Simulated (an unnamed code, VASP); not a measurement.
# PtSe2 in two plane-wave programs, part 2 of 2

Aim: how closely do two programs agree when they are given the same cell, functional and k mesh? The cell is taken from a series of runs on this material, whose earlier steps may have relaxed, scaled, displaced or heated it; both programs get it as it stands.

VASP 6.6.1 and the unnamed code.

So far: The starting structure; VASP: zone-centre phonons, PBE, pair 1.

**3. The unnamed code: zone-centre phonons, PBE, pair 1**

Level of this step: the unnamed code beside VASP: Kohn-Sham DFT, plane waves, PBE (unnamed code).

The unnamed code runs on its PAW soft_1 files.

The same cell, functional and mesh now go to the unnamed code, which takes its cutoff from its data sets.

File input.yaml:

```yaml
crystal:
  lattice:
    - [3.7481554773, 0.0, 0.0]
    - [-1.8740777386, 3.1810779034, 0.0]
    - [0.0, 0.0, 29.9272]
  atoms:
    - { symbol: Pt, position: [0.0, 0.0, 0.3341441899] }
    - { symbol: Se, position: [0.3355797762, 0.6711595525, 0.3785547628] }
    - { symbol: Se, position: [0.6644202238, 0.3288404475, 0.289733617] }
  periodic: [true, true, false]
kpoints:
  mp_grid: { grid: [9, 9, 1] }
hamiltonian:
  xc: pbe
  pseudopotentials: { kind: paw, paw: { folder: soft_1 } }
scf:
  occupations: { method: fixed }
output:
  eigenvalues: true
phonons:
  method: dfpt
```

The run is started by

```bash
$ dft run input.yaml --threads 4 --pin off --max-ram 16384MiB --backend cpu --events-out ev --progress --plain --runs-dir out
```

Numbers of over 12 decimals in the logs are rounded to 6 here.

Log:

```text
Warning: crystal.symmetry: narrowed to the stabiliser of the run's FFT grids — unitary ops 4 → 2. A phonons.method: dfpt run fills in the rows of the dynamical matrix that it does not solve by its symmetry operations, which is exact only for operations that map its FFT grids onto themselves: filled in by any other, the frequencies could depend on the order in which like atoms are typed, or, by more than the grids' own error, on where the crystal sits among the grids' points. Excluded: 2 operations. The run can therefore solve more perturbations, solve them on more k-points, or both, and cost more. [rest of the remark cut]
Engine: dft, aarch64-unknown-linux-gnu
Pseudopotentials: kind: paw
Pseudopotential: Pt, paw, valence charge 18, recommended cutoff 420 eV (normal), soft_1/Pt.paw
Pseudopotential: Se, paw, valence charge 16, recommended cutoff 420 eV (normal), soft_1/Se.paw
Functional definition: PBE
  parameter kappa = 0.804
  parameter beta = 0.066725
  exchange = pbe_x(kappa = kappa, mu = beta*pi^2/3)
  correlation = pbe_c(beta = beta)
Crystal: 3 atoms, lattice volume = 356.827 Å³
Basis set: ecut = 420 eV, 7005 PW (Γ), exchange–correlation on 54×54×432 points (8 copies of the dense FFT grid, shifted against one another)
Bands: 30, of which v1, the nominal top of the filled ones, is band 25 counted from 1 (24 counted from 0)
Symmetry: 4 space group operations
k-points: 25 of 81 (irreducible under 2 space group operations, time reversal used)
Non-local potential: Pt, projectors of the file, l = 0: 3, l = 1: 2, l = 2: 2, l = 3: 1
Non-local potential: Se, projectors of the file, l = 0: 2, l = 1: 2, l = 2: 3, l = 3: 1
PAW form: soft (Blöchl's): semilocal exchange-correlation on the pseudo side does not see the compensation charge
PAW one-centre angular grid: Pt, 590 points (default); XC on 64 Gauss nodes
PAW one-centre angular grid: Se, 590 points (default); XC on 64 Gauss nodes
Initial density: superposition of atomic densities (neutral atoms: chi_scale 0, normalization atom)
Initial wavefunctions: pseudopotential atomic-orbital guess
Functional: x = pbe(κ = 0.804, μ = 0.219515), c = pbe(β = 0.066725)
SCF iter   1: F=—  HF=-23464.873078 eV  |F-HF|=—  |Δ(HF+E_count)|=         —  Δρ=3.39e-2  dr2=4.50e0  ethr=3.10e-3  ⟨swp⟩=6.0  Hψ=3151  notcnv=0  defer=74
preconditioner: auto → Resta (q_TF=auto, 1.966 Å⁻¹)  ε∞=2.0  [insulator: Δε(μ)=1.586 eV  Ē_g=9.302 eV  n_scr=30 (ndim 8)  ℏωp=9.2 eV  f_vac=0.786  ε∞_Penn≈2.0  vacuum switching on, ρ_ref=6.3e-3 e/Å³]
SCF iter   2: F=—  HF=-23464.702965 eV  |F-HF|=—  |Δ(HF+E_count)|=   1.70e-1  Δρ=2.14e-2  dr2=3.36e0  ethr=3.10e-3  ⟨swp⟩=4.2  Hψ=2010  notcnv=0  defer=75
SCF iter   3: F=—  HF=-23464.076893 eV  |F-HF|=—  |Δ(HF+E_count)|=   6.26e-1  Δρ=8.17e-3  dr2=9.44e-2  ethr=3.10e-3  ⟨swp⟩=3.0  Hψ=1495  notcnv=0  defer=75
SCF iter   4: F=—  HF=-23464.060016 eV  |F-HF|=—  |Δ(HF+E_count)|=   1.69e-2  Δρ=7.42e-4  dr2=8.56e-4  ethr=1.89e-4  ⟨swp⟩=3.1  Hψ=1475  notcnv=0  defer=75
SCF iter   5: F=—  HF=-23464.059902 eV  |F-HF|=—  |Δ(HF+E_count)|=   1.14e-4  Δρ=2.35e-4  dr2=1.70e-4  ethr=1.71e-6  ⟨swp⟩=3.6  Hψ=1760  notcnv=0  defer=75
SCF iter   6: F=—  HF=-23464.059955 eV  |F-HF|=—  |Δ(HF+E_count)|=   5.30e-5  Δρ=7.71e-5  dr2=2.21e-5  ethr=3.39e-7  ⟨swp⟩=4.0  Hψ=1891  notcnv=0  defer=75
SCF iter   7: F=—  HF=-23464.059967 eV  |F-HF|=—  |Δ(HF+E_count)|=   1.20e-5  Δρ=2.00e-5  dr2=1.74e-6  ethr=4.43e-8  ⟨swp⟩=2.7  Hψ=1341  notcnv=0  defer=74
SCF iter   8: F=—  HF=-23464.060060 eV  |F-HF|=—  |Δ(HF+E_count)|=   9.29e-5  Δρ=6.41e-6  dr2=8.52e-8  ethr=3.49e-9  ⟨swp⟩=3.2  Hψ=1676  notcnv=0  defer=75
SCF iter   9: F=—  HF=-23464.060060 eV  |F-HF|=—  |Δ(HF+E_count)|=   9.01e-8  Δρ=1.99e-6  dr2=1.76e-8  ethr=1.70e-10  ⟨swp⟩=3.5  Hψ=1708  notcnv=0  defer=75
SCF iter  10: F=—  HF=-23464.060060 eV  |F-HF|=—  |Δ(HF+E_count)|=   3.72e-9  Δρ=2.16e-7  dr2=1.73e-10  ethr=3.53e-11  ⟨swp⟩=3.2  Hψ=1380  notcnv=0  defer=75
SCF iter  11: F=-23464.060060 eV  HF=-23464.060060 eV  |F-HF|=4.00e-11  |Δ(HF+E_count)|=  8.04e-10  Δρ=8.75e-8  dr2=3.74e-11  ethr=1.00e-12  ⟨swp⟩=26.7  Hψ=7482  notcnv=0
SCF 1 converged in 11 iterations: F = -23464.060060 eV  dr2 = 3.74e-11
  greatest PAW one-centre occupation: 1.000 electrons in one spin orbital (limit 2), on the Pt atom at site 0 (counted from 0), in its partial waves of l = 0
DFPT response loops at Γ: preconditioner auto → none (the input reference at scf.mixing.eps_inf says where Resta's filter doesn't serve); β = 0.50; Broyden in place of MSR1
SCF converged after 11 iterations
Free energy (F): -23464.060060 eV
Harris-Foulkes:  -23464.060060 eV  (|F-HF|=4.00e-11)
Internal energy: -23464.060060 eV  (E = F + TS)
E sigma→0 (E₀):  -23464.060060 eV
Fermi energy:    -5.576266 eV
--- Per-component energies (eV) ---
  E_band       = -1846.512885
  E_kinetic    = 816.127843
  E_local      = -123663.335193  (includes V_loc(G=0)·N_el)
  E_nonlocal   = -504.474825
  E_hartree    = 61325.795475
  E_xc         = -401.981496
  E_vxc        = -451.376551  (∫ρ·V_xc dr)
  E_paw        = -13744.474038  (= ΣΔE_a)
  E_vpaw       = -695.045507  (= ΣTr[D̂ρ^β])
  E_aug_tail   = 0.000379  (compensation charges beyond the density's cutoff)
  E_ewald      = 52708.281795
  E_smearing   = -0.000000  (= −TS)
  E_closure    = 0.000000  (closes the sum)
  Σ components = -23464.060060   (vs F -23464.060060, Δ=0.00e0)
--- Band table (eV; the first three rows and the last of 25) ---
  k-point 0: bands = [... 21 lower, -6.9603, -6.3281, -5.7189, -5.5763, -2.7150, -2.7114, -1.1609 (-1.1609°), -0.4369, ... 1 higher]
  k-point 1: bands = [... 21 lower, -7.3289, -6.0966, -5.7198, -5.7119, -3.4833, -2.9036, -0.7259 (-0.7261°), -0.2349, ... 1 higher]
  k-point 2: bands = [... 21 lower, -7.8022, -6.0799, -5.9384, -5.8531, -4.2873, -3.1258, -0.0098 (-0.0103°), 0.1327, ... 1 higher]
  k-point 24: bands = [... 21 lower, -7.8877, -7.2660, -6.9580, -5.9542, -4.1443, -3.5272, 0.4863 (0.4863°), 0.9626, ... 1 higher]
  ° read free of the cell's end (the report's vacuum.weakly_bound_levels)
--- Phonons (Γ-DFPT): 9 representative perturbations + reference, on 25 of 81 k-points (Σ response iterations 41) ---
  ASR residual: 3.643e-4 → 0.000e0 eV/Å²; symmetrization residual: 2.425e-5 eV/Å²
  The last average, over the group as it would stand without the narrowing to the FFT grids, took up to 7.625e-6 eV/Å² of the zone centre's force constants
  ASR residual per site (eV/Å²): 3.64e-4 9.83e-5 9.17e-5
  Γ frequencies (cm⁻¹): 0.00 0.00 0.00 170.07 172.30 198.97 216.92 220.34 223.69
  non-analytic LO–TO correction: not included (Born effective charges unavailable; polar crystals: no LO–TO splitting at Γ)
```

The job ended after 75 s (4 threads of Arm Neoverse V2, shared host; peak memory 1.4 GiB).

**4. Comparison**

Known differences besides the potentials themselves: fixed occupations in the unnamed code, narrow Gaussian smearing in VASP; the unnamed code cuts the interaction across the vacuum, VASP repeats the sheet without a dipole correction; the data sets hold 50 valence electrons in the unnamed code (on its PAW soft_1 files) and 22 in VASP; the cutoff is 420 eV in the unnamed code and 500 eV in VASP. Total energies have different zeros and are not compared.

The two programs side by side:

```tsv
quantity	unnamed code	VASP	difference
optical mode 1 (cm⁻¹)	170.1	170.2	-0.06 %
optical mode 2 (cm⁻¹)	172.3	172.3	-0.02 %
optical mode 3 (cm⁻¹)	199.0	199.4	-0.21 %
optical mode 4 (cm⁻¹)	216.9	217.3	-0.19 %
optical mode 5 (cm⁻¹)	220.3	220.8	-0.21 %
optical mode 6 (cm⁻¹)	223.7	224.2	-0.25 %
```

Modes are paired by rising frequency, not by their patterns, so a pair may set unlike modes beside each other; they are those without the splitting of longitudinal modes. Where the cell holds vacuum, a pressure given here is an average over it and none of the material.

**5. VASP: zone-centre phonons, PBE, pair 2**

Second derivatives magnify differences that forces hide, and they need a tight electronic threshold.

File INCAR:

```
SYSTEM = PtSe2
PREC = Accurate
ENCUT = 500
EDIFF = 1E-08
NELM = 120
ISMEAR = 0
SIGMA = 0.01
LREAL = .FALSE.
ALGO = Normal
GGA = PE
NBANDS = 17
LASPH = .TRUE.
LORBIT = 11
LWAVE = .FALSE.
LCHARG = .FALSE.
ISIF = 2
IBRION = 8
GGA_COMPAT = .FALSE.
EFERMI = MIDGAP
NELMDL = -8
KPAR = 2
```

File POSCAR:

```
PtSe2
1.0
    3.7106739225      0.0000000000      0.0000000000
   -1.8553369612      3.2459978606      0.0000000000
    0.0000000000      0.0000000000     29.9272000000
Pt Se
1 2
Direct
    0.0000000000      0.0000000000      0.3341441899
    0.3322672236      0.6645344472      0.3781994951
    0.6677327764      0.3354655528      0.2900888847
```

File KPOINTS:

```
Automatic mesh
0
Gamma
9 9 1
0 0 0
```

Potentials, in the order of the species: Pt and Se (PBE family, release 64).

The run is started by

```bash
$ mpirun -np 2 vasp_std
```

Log:

```text
[... set-up lines as in an earlier step ...]
 entering main loop
       N       E                     dE             d eps       ncg     rms          rms(c)
DAV:   1     0.171958324966E+03    0.17196E+03   -0.66863E+03   850   0.877E+02
DAV:   2     0.455329384917E+01   -0.16741E+03   -0.15981E+03  1442   0.154E+02
DAV:   3    -0.148374010992E+02   -0.19391E+02   -0.19285E+02  1064   0.680E+01
DAV:   4    -0.151405448535E+02   -0.30314E+00   -0.30266E+00  1177   0.101E+01
[...]
DAV:  32    -0.142934965170E+02   -0.22954E-07    0.66676E-10   876   0.457E-05    0.135E-05
DAV:  33    -0.142934965296E+02   -0.12549E-07    0.72972E-10   793   0.324E-05    0.264E-05
DAV:  34    -0.142934965302E+02   -0.63392E-09    0.79094E-10   889   0.179E-05
   1 F= -.14293497E+02 E0= -.14293497E+02  d E =0.000000E+00
 Linear response reoptimize wavefunctions to high precision
DAV:   1    -0.142934965312E+02   -0.10332E-08    0.80724E-10   782   0.719E-06
DAV:   2    -0.142934965313E+02   -0.34561E-10    0.81367E-10   927   0.231E-06
 Linear response DOF=           6
 Linear response progress:
[...]
RMM:   9    -0.753119977899E-01    0.15426E-06   -0.39215E-08  1565   0.129E-04    0.368E-05
RMM:  10    -0.753119374434E-01    0.60346E-07   -0.35123E-08  1547   0.878E-05    0.908E-06
RMM:  11    -0.753119407410E-01   -0.32976E-08   -0.26099E-08  1590   0.344E-05    0.460E-06
 first order change of Fermi-energy  -0.89781E+00
 force on displaced ion       2 direction 2 :  -0.000  -7.953   0.037
 Linear response progress:
  Degree of freedom:   6/  6
       N       E                     dE             d eps       ncg     rms          rms(c)
RMM:   1    -0.115387510889E+00   -0.11539E+00    0.54305E-02  1950   0.146E+00
RMM:   2    -0.114231176346E+00    0.11563E-02   -0.21365E-03  1368   0.249E-01    0.160E-01
RMM:   3    -0.114043061428E+00    0.18811E-03   -0.17510E-04  1532   0.615E-02    0.984E-02
RMM:   4    -0.113970239839E+00    0.72822E-04   -0.15349E-04  1535   0.618E-02    0.306E-02
[...]
RMM:  16    -0.114001145797E+00   -0.21240E-07   -0.48991E-08  1657   0.677E-05    0.368E-06
RMM:  17    -0.114001164532E+00   -0.18735E-07   -0.74122E-08  1600   0.399E-05    0.316E-06
RMM:  18    -0.114001170273E+00   -0.57410E-08   -0.39420E-08  1569   0.317E-05    0.126E-06
 first order change of Fermi-energy   0.19039E+00
 force on displaced ion       2 direction 3 :   0.000   0.035  -9.722
 Linear response finished
```

From OUTCAR (step 5):

```text
  Total        0.5245267      0.1280078     -0.0163035      0.0000000     -0.0001323     -0.0000000
  in kB        2.3313691      0.5689578     -0.0724643      0.0000000     -0.0005881     -0.0000000
  external PRESSURE =       0.9426209 kB  Pullay stress =       0.0000000 kB

 POSITION                                       TOTAL-FORCE (eV/Angst)
 -----------------------------------------------------------------------------------
      0.00000      0.00000     10.00000         0.000000      0.000000      0.000000
      0.00000      2.15708     11.31845        -0.000000     -0.000043     -0.000820
      1.85534      1.08892      8.68155         0.000000      0.000043      0.000820
 -----------------------------------------------------------------------------------
    total drift:                                0.000000     -0.000001     -0.000006

[... 1 part as in an earlier step ...]

[... 1 further part left out ...]
```

**6. The unnamed code: zone-centre phonons, PBE, pair 2**

The same cell, functional and mesh now go to the unnamed code, which takes its cutoff from its data sets.

The cell is taken from a series of runs on this material, whose earlier steps may have relaxed, scaled, displaced or heated it; both programs get it as it stands.

input.yaml, the sections that differ from step 3:

```yaml
crystal:
  lattice:
    - [3.7106739225, 0.0, 0.0]
    - [-1.8553369612, 3.2459978606, 0.0]
    - [0.0, 0.0, 29.9272]
  atoms:
    - { symbol: Pt, position: [0.0, 0.0, 0.3341441899] }
    - { symbol: Se, position: [0.3322672236, 0.6645344472, 0.3781994951] }
    - { symbol: Se, position: [0.6677327764, 0.3354655528, 0.2900888847] }
  periodic: [true, true, false]
# kpoints, hamiltonian, scf, output, phonons: as in step 3
```

The run is started by

```bash
$ dft run input.yaml --threads 4 --pin off --max-ram 16384MiB --backend cpu --events-out ev --progress --plain --runs-dir out
```

Log:

```text
[...]
Crystal: 3 atoms, lattice volume = 360.468 Å³
Basis set: ecut = 420 eV, 7093 PW (Γ), exchange–correlation on 50×50×432 points (8 copies of the dense FFT grid, shifted against one another)
Bands: 30, of which v1, the nominal top of the filled ones, is band 25 counted from 1 (24 counted from 0)
Symmetry: 4 space group operations
[...]
k-point 24: bands = [... 21 lower, -7.8152, -7.3154, -6.9615, -5.9450, -4.1700, -3.4802, 0.3414 (0.3414°), 0.9552, ... 1 higher]
  ° read free of the cell's end (the report's vacuum.weakly_bound_levels)
[...]
ASR residual: 2.843e-4 → 0.000e0 eV/Å²; symmetrization residual: 2.158e-5 eV/Å²
[...]
ASR residual per site (eV/Å²): 2.84e-4 8.49e-5 8.24e-5
  Γ frequencies (cm⁻¹): 0.00 0.00 0.00 170.18 171.34 197.90 215.51 217.46 222.99
[...]
[key lines of the parts left out:]
SCF converged after 11 iterations
Free energy (F): -23464.068372 eV
Fermi energy:    -5.654732 eV
```

The job ended after 77 s (4 threads of Arm Neoverse V2, shared host; peak memory 1.3 GiB).

**7. Side by side**

What differs besides the data sets and the points named for the pairs above, as far as they apply: the data sets hold 50 valence electrons in the unnamed code (on its PAW soft_1 files) and 22 in VASP. Total energies have different zeros and are not compared.

The two programs side by side:

```tsv
quantity	unnamed code	VASP	difference
optical mode 1 (cm⁻¹)	170.2	170.2	-0.03 %
optical mode 2 (cm⁻¹)	171.3	171.4	-0.02 %
optical mode 3 (cm⁻¹)	197.9	198.4	-0.24 %
optical mode 4 (cm⁻¹)	215.5	216.0	-0.22 %
optical mode 5 (cm⁻¹)	217.5	217.9	-0.19 %
optical mode 6 (cm⁻¹)	223.0	223.6	-0.25 %
```

Modes are paired by rising frequency, not by their patterns, so a pair may set unlike modes beside each other; they are those without the splitting of longitudinal modes. Where the cell holds vacuum, a pressure given here is an average over it and none of the material.

**8. What came out**

```
r.m.s. difference of the optical zone-centre modes, each program's sorted by frequency (zone-centre phonons, PBE, pair 1) : 0.39 cm⁻¹
r.m.s. difference of the optical zone-centre modes, each program's sorted by frequency (zone-centre phonons, PBE, pair 2) : 0.40 cm⁻¹
```

The r.m.s. difference of the optical zone-centre modes, each program's sorted by frequency is 0.39 cm⁻¹ (zone-centre phonons, PBE, pair 1). The data sets hold unlike numbers of valence electrons (50 in the unnamed code and 22 in VASP), so part of the differences may come from the potentials. How closely two codes agree says nothing of how well the functional describes the real material.

[Lines on the potential files, build, host, timing and source positions are cut from VASP's logs without a mark.]

[Logs are printed without paths, hosts, clocks, repeated set-up lines and the standing remarks that a program may print on its own settings, such as how far it seeks lower states.]

[Hosts, paths, dates, database ids (printed as entryN), source tags and the programs' standing remarks are cut or masked in the printed files.]

[VASP runs that did not converge can be left out without a line of their own.]
